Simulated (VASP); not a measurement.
Level of theory: PBE GGA, VASP's PBE PAW potentials (set 64) (plane waves; VASP).

Input for VASP

### POSCAR
```
Ni3Si(100) slab
1.0
  3.5058450972   0.0000000000   0.0000000000
  0.0000000000   3.5058450972   0.0000000000
  0.0000000000   0.0000000000  29.0056243942
Si Ni
4 12
Cart
  0.0000000000   0.0000000000   8.3675715309
  0.0000000000   0.0000000000  11.8734233401
  0.0000000000   0.0000000000  15.3792751494
  0.0000000000   0.0000000000  18.8851269587
  1.7529225486   1.7529225486   8.3675715309
  0.0000000000   1.7529225486  10.1204974355
  1.7529225486   0.0000000000  10.1204974355
  1.7529225486   1.7529225486  11.8734233401
  0.0000000000   1.7529225486  13.6263492448
  1.7529225486   0.0000000000  13.6263492448
  1.7529225486   1.7529225486  15.3792751494
  0.0000000000   1.7529225486  17.1322010541
  1.7529225486   0.0000000000  17.1322010541
  1.7529225486   1.7529225486  18.8851269587
  0.0000000000   1.7529225486  20.6380528633
  1.7529225486   0.0000000000  20.6380528633
```

KPOINTS:
```
Automatic
0
G
8 8 1
0 0 0
```

### INCAR
```
# general
SYSTEM  = Ni3Si(100) slab
PREC    = Normal
ENCUT   = 400
LREAL   = .FALSE.   # projection in real space or not
LASPH   = .TRUE.

# electronic loop
EDIFF   = 1E-5
NELM    = 100   # most electronic steps
NELMIN  = 4
ALGO    = Normal   # blocked Davidson
LMAXMIX = 4   # l cut-off of mixed one-centre charges

# smearing
ISMEAR  = 1   # Methfessel-Paxton
SIGMA   = 0.1   # width (eV)

# functional
GGA     = PE

# ions
IBRION  = 2
NSW     = 50   # most ionic steps
ISIF    = 2
EDIFFG  = -0.03

# output
LWAVE   = .TRUE.
LCHARG  = .FALSE.

# other
LDIPOL  = .TRUE.
IDIPOL  = 3
DIPOL   = 0.5 0.5 0.5
```

POTCAR, in this order: Si Ni (PBE.64 set). Program: vasp_std.

The run wrote:

### OSZICAR
```
...
DAV:  12    -0.910327189028E+02   -0.50692E-03   -0.17734E-03  3466   0.746E-01    0.388E-01
DAV:  13    -0.910324873007E+02    0.23160E-03   -0.79346E-04  2984   0.553E-01    0.355E-01
DAV:  14    -0.910318235950E+02    0.66371E-03   -0.17539E-03  3938   0.407E-01    0.332E-02
DAV:  15    -0.910319003667E+02   -0.76772E-04   -0.10094E-04  2965   0.121E-01    0.318E-02
DAV:  16    -0.910319131587E+02   -0.12792E-04   -0.38127E-05  1879   0.954E-02    0.430E-02
DAV:  17    -0.910319001904E+02    0.12968E-04   -0.17383E-05  1541   0.440E-02    0.201E-02
DAV:  18    -0.910319036035E+02   -0.34131E-05   -0.71431E-06  1327   0.271E-02
   2 F= -.91031904E+02 E0= -.91029245E+02  d E =-.886423E-01
       N       E                     dE             d eps       ncg     rms          rms(c)
DAV:   1    -0.910613865169E+02   -0.29486E-01   -0.23810E+01  2430   0.169E+01    0.925E-01
DAV:   2    -0.964690752152E+02   -0.54077E+01   -0.38271E+01  4300   0.421E+01    0.276E+01
DAV:   3    -0.912461867563E+02    0.52229E+01   -0.13671E+01  4258   0.287E+01    0.623E+00
DAV:   4    -0.911010536423E+02    0.14513E+00   -0.11082E+00  3890   0.895E+00    0.216E+00
DAV:   5    -0.910958200441E+02    0.52336E-02   -0.15581E-01  3440   0.605E+00    0.149E+00
DAV:   6    -0.911144458734E+02   -0.18626E-01   -0.28954E-01  3803   0.561E+00    0.178E+00
DAV:   7    -0.911028526859E+02    0.11593E-01   -0.32188E-02  3016   0.260E+00    0.147E+00
DAV:   8    -0.910907606843E+02    0.12092E-01   -0.15753E-02  2882   0.228E+00    0.983E-01
DAV:   9    -0.910924668179E+02   -0.17061E-02   -0.10946E-01  4555   0.273E+00    0.128E+00
DAV:  10    -0.910909405832E+02    0.15262E-02   -0.23233E-02  3647   0.243E+00    0.115E+00
DAV:  11    -0.910842814745E+02    0.66591E-02   -0.14665E-02  3226   0.179E+00    0.361E-01
DAV:  12    -0.910845389976E+02   -0.25752E-03   -0.75503E-03  3538   0.103E+00    0.383E-01
DAV:  13    -0.910844758354E+02    0.63162E-04   -0.12884E-03  3104   0.527E-01    0.350E-01
DAV:  14    -0.910837855605E+02    0.69027E-03   -0.22443E-03  2944   0.516E-01    0.647E-02
DAV:  15    -0.910838497302E+02   -0.64170E-04   -0.21487E-04  3243   0.227E-01    0.891E-02
DAV:  16    -0.910838227326E+02    0.26998E-04   -0.88846E-05  2724   0.120E-01    0.515E-02
DAV:  17    -0.910838213481E+02    0.13845E-05   -0.20504E-05  1396   0.633E-02
   3 F= -.91083821E+02 E0= -.91081755E+02  d E =-.140560E+00
       N       E                     dE             d eps       ncg     rms          rms(c)
DAV:   1    -0.911008047355E+02   -0.16982E-01   -0.81245E+00  2432   0.998E+00    0.441E-01
DAV:   2    -0.917885899952E+02   -0.68779E+00   -0.58139E+00  4356   0.143E+01    0.976E+00
DAV:   3    -0.911063080114E+02    0.68228E+00   -0.35991E+00  3827   0.131E+01    0.155E+00
DAV:   4    -0.911124703184E+02   -0.61623E-02   -0.99668E-02  3648   0.417E+00    0.110E+00
DAV:   5    -0.911092720720E+02    0.31982E-02   -0.43487E-02  3298   0.236E+00    0.532E-01
DAV:   6    -0.911097715560E+02   -0.49948E-03   -0.89432E-03  2986   0.159E+00    0.525E-01
DAV:   7    -0.911094975949E+02    0.27396E-03   -0.71565E-03  3002   0.144E+00    0.445E-01
DAV:   8    -0.911087514034E+02    0.74619E-03   -0.89718E-03  3034   0.137E+00    0.295E-01
DAV:   9    -0.911098290245E+02   -0.10776E-02   -0.47301E-03  3225   0.102E+00    0.525E-01
DAV:  10    -0.911105871583E+02   -0.75813E-03   -0.16533E-03  3115   0.820E-01    0.651E-01
DAV:  11    -0.911081241447E+02    0.24630E-02   -0.53162E-03  3635   0.760E-01    0.960E-02
DAV:  12    -0.911082702459E+02   -0.14610E-03   -0.27545E-04  3359   0.274E-01    0.789E-02
DAV:  13    -0.911082478473E+02    0.22399E-04   -0.13934E-04  2714   0.177E-01    0.150E-02
DAV:  14    -0.911082610714E+02   -0.13224E-04   -0.43167E-05  1950   0.880E-02    0.303E-02
DAV:  15    -0.911082629948E+02   -0.19235E-05   -0.15736E-05  1417   0.662E-02
   4 F= -.91108263E+02 E0= -.91107128E+02  d E =-.244416E-01
       N       E                     dE             d eps       ncg     rms          rms(c)
DAV:   1    -0.911090438076E+02   -0.78274E-03   -0.69065E-01  2434   0.290E+00    0.129E-01
DAV:   2    -0.911153883583E+02   -0.63446E-02   -0.27401E-02  3626   0.204E+00    0.108E+00
DAV:   3    -0.911157465093E+02   -0.35815E-03   -0.51204E-02  3250   0.257E+00    0.902E-01
DAV:   4    -0.911098142345E+02    0.59323E-02   -0.19956E-02  3394   0.196E+00    0.244E-01
DAV:   5    -0.911097642395E+02    0.49995E-04   -0.26883E-03  3456   0.634E-01    0.150E-01
DAV:   6    -0.911097758069E+02   -0.11567E-04   -0.86344E-04  2945   0.478E-01    0.149E-01
DAV:   7    -0.911097256568E+02    0.50150E-04   -0.61937E-04  2984   0.388E-01    0.119E-01
DAV:   8    -0.911102511805E+02   -0.52552E-03   -0.18012E-03  3963   0.503E-01    0.302E-01
DAV:   9    -0.911096787193E+02    0.57246E-03   -0.17082E-03  3835   0.545E-01    0.923E-02
DAV:  10    -0.911097054758E+02   -0.26756E-04   -0.86506E-05  2889   0.173E-01    0.829E-02
DAV:  11    -0.911096525830E+02    0.52893E-04   -0.99220E-05  1935   0.150E-01    0.163E-02
DAV:  12    -0.911096594433E+02   -0.68603E-05   -0.17662E-05  1419   0.474E-02
   5 F= -.91109659E+02 E0= -.91108855E+02  d E =-.258381E-01
       N       E                     dE             d eps       ncg     rms          rms(c)
DAV:   1    -0.911110275520E+02   -0.13750E-02   -0.24606E-01  2430   0.180E+00    0.989E-02
DAV:   2    -0.911149122164E+02   -0.38847E-02   -0.16619E-02  3435   0.172E+00    0.712E-01
DAV:   3    -0.911164891856E+02   -0.15770E-02   -0.34026E-02  3363   0.200E+00    0.986E-01
DAV:   4    -0.911113571420E+02    0.51320E-02   -0.18984E-02  3499   0.148E+00    0.168E-01
DAV:   5    -0.911116073334E+02   -0.25019E-03   -0.97740E-04  3432   0.387E-01    0.147E-01
DAV:   6    -0.911115348818E+02    0.72452E-04   -0.45265E-04  2865   0.303E-01    0.919E-02
DAV:   7    -0.911115234005E+02    0.11481E-04   -0.34642E-04  3042   0.326E-01    0.752E-02
DAV:   8    -0.911115449170E+02   -0.21516E-04   -0.24276E-04  3509   0.305E-01    0.781E-02
DAV:   9    -0.911115010351E+02    0.43882E-04   -0.11307E-04  3046   0.245E-01    0.448E-02
DAV:  10    -0.911114892801E+02    0.11755E-04   -0.54847E-05  2032   0.124E-01    0.214E-02
DAV:  11    -0.911114917096E+02   -0.24295E-05   -0.16629E-05  1389   0.707E-02
   6 F= -.91111492E+02 E0= -.91110895E+02  d E =-.183227E-02
       N       E                     dE             d eps       ncg     rms          rms(c)
DAV:   1    -0.911115800036E+02   -0.90723E-04   -0.58378E-02  2430   0.879E-01    0.570E-02
DAV:   2    -0.911158113001E+02   -0.42313E-02   -0.14249E-02  3715   0.137E+00    0.891E-01
DAV:   3    -0.911123921078E+02    0.34192E-02   -0.22093E-02  3707   0.154E+00    0.377E-01
DAV:   4    -0.911116888512E+02    0.70326E-03   -0.20110E-03  3936   0.604E-01    0.611E-02
DAV:   5    -0.911117201997E+02   -0.31348E-04   -0.32631E-04  3479   0.226E-01    0.752E-02
DAV:   6    -0.911117017086E+02    0.18491E-04   -0.21174E-04  2826   0.210E-01    0.441E-02
DAV:   7    -0.911116996646E+02    0.20439E-05   -0.91158E-05  2485   0.172E-01
   7 F= -.91111700E+02 E0= -.91111074E+02  d E =-.204022E-02
       N       E                     dE             d eps       ncg     rms          rms(c)
DAV:   1    -0.911120988336E+02   -0.39713E-03   -0.15415E-01  2430   0.140E+00    0.112E-01
DAV:   2    -0.912552005336E+02   -0.14310E+00   -0.10052E+00  4435   0.604E+00    0.548E+00
DAV:   3    -0.911074371324E+02    0.14776E+00   -0.10512E+00  4107   0.565E+00    0.445E-01
DAV:   4    -0.911120329934E+02   -0.45959E-02   -0.90987E-03  4249   0.128E+00    0.210E-01
DAV:   5    -0.911123357278E+02   -0.30273E-03   -0.28108E-03  3515   0.810E-01    0.185E-01
DAV:   6    -0.911122493322E+02    0.86396E-04   -0.10648E-03  3146   0.555E-01    0.128E-01
DAV:   7    -0.911122297092E+02    0.19623E-04   -0.23881E-04  3117   0.209E-01    0.109E-01
DAV:   8    -0.911122265822E+02    0.31270E-05   -0.79511E-05  2528   0.120E-01
   8 F= -.91112227E+02 E0= -.91112083E+02  d E =-.526918E-03
```

### OUTCAR
```
------------------------ aborting loop because EDIFF is reached ----------------------------------------
  FORCE on cell =-STRESS in cart. coord.  units (eV):
  Direction    XX          YY          ZZ          XY          YZ          ZX
  --------------------------------------------------------------------------------------
  Total       -2.6083117     -2.6083117     -0.6576553      0.0000000     -0.0000000     -0.0000000
  in kB      -11.7220187    -11.7220187     -2.9555701      0.0000000     -0.0000000     -0.0000000
  external PRESSURE =      -8.7998692 kB  Pullay stress =       0.0000000 kB
  volume of cell :      356.51
      direct lattice vectors                 reciprocal lattice vectors
     3.505845097  0.000000000  0.000000000     0.285237930  0.000000000  0.000000000
     0.000000000  3.505845097  0.000000000     0.000000000  0.285237930  0.000000000
     0.000000000  0.000000000 29.005624394     0.000000000  0.000000000  0.034476072
 POSITION                                       TOTAL-FORCE (eV/Angst)
 -----------------------------------------------------------------------------------
      0.00000      3.50585      8.50545         0.000000     -0.000000      0.020201
      0.00000      3.50585     11.93111         0.000000     -0.000000      0.016893
      0.00000      3.50585     15.42726         0.000000     -0.000000     -0.003489
      0.00000      3.50585     18.94710         0.000000     -0.000000      0.000556
      1.75292      1.75292      8.28505         0.000000      0.000000      0.008808
      0.00000      1.75292     10.09334         0.000000     -0.000000     -0.000465
      1.75292      0.00000     10.09334         0.000000     -0.000000     -0.000465
      1.75292      1.75292     11.83649        -0.000000     -0.000000      0.011313
      0.00000      1.75292     13.61725         0.000000      0.000000      0.016949
      1.75292      0.00000     13.61725         0.000000     -0.000000      0.016949
      1.75292      1.75292     15.36954         0.000000     -0.000000     -0.011143
      0.00000      1.75292     17.14495         0.000000     -0.000000     -0.003497
      1.75292      0.00000     17.14495         0.000000     -0.000000     -0.003497
      1.75292      1.75292     18.88563         0.000000     -0.000000     -0.013134
      0.00000      1.75292     20.57314         0.000000     -0.000000     -0.027989
      1.75292      0.00000     20.57314         0.000000     -0.000000     -0.027989
 -----------------------------------------------------------------------------------
    total drift:                                0.000000      0.000000      0.052453
  FREE ENERGIE OF THE ION-ELECTRON SYSTEM (eV)
  ---------------------------------------------------
  free  energy   TOTEN  =       -91.1122265822 eV

  energy  without entropy=      -91.1117955891  energy(sigma->0) =      -91.11208292

 reached required accuracy - stopping structural energy minimisation
```
(Selected blocks of OUTCAR.)

**CONTCAR**
```
Ni3Si(100) slab
   1.00000000000000
     3.5058450971999999    0.0000000000000000    0.0000000000000000
     0.0000000000000000    3.5058450971999999    0.0000000000000000
     0.0000000000000000    0.0000000000000000   29.0056243942000016
  Si              Ni
     4    12
Direct
     0.0000000000000000    1.0000000000000000    0.2932345960959484
     0.0000000000000000    1.0000000000000000    0.4113376578171986
     0.0000000000000000    1.0000000000000000    0.5318714523872436
     0.0000000000000000    1.0000000000000000    0.6532215701775742
     0.5000000000000000    0.5000000000000000    0.2856359459942069
     0.0000000000000000    0.5000000000000000    0.3479787088913972
     0.5000000000000000    0.0000000000000000    0.3479787088913972
     0.5000000000000000    0.5000000000000000    0.4080758505566979
     0.0000000000000000    0.5000000000000000    0.4694693360264188
     0.5000000000000000    0.0000000000000000    0.4694693360264188
     0.5000000000000000    0.5000000000000000    0.5298814032824314
     0.0000000000000000    0.5000000000000000    0.5910903622953908
     0.5000000000000000    0.0000000000000000    0.5910903622953908
     0.5000000000000000    0.5000000000000000    0.6511024652138216
     0.0000000000000000    0.5000000000000000    0.7092811220242318
     0.5000000000000000    0.0000000000000000    0.7092811220242318
```

The cell is a thin slab with vacuum, built from Ni3Si (L1_2): (100) face. The run is not spin-polarised, so no magnetic state was tried.
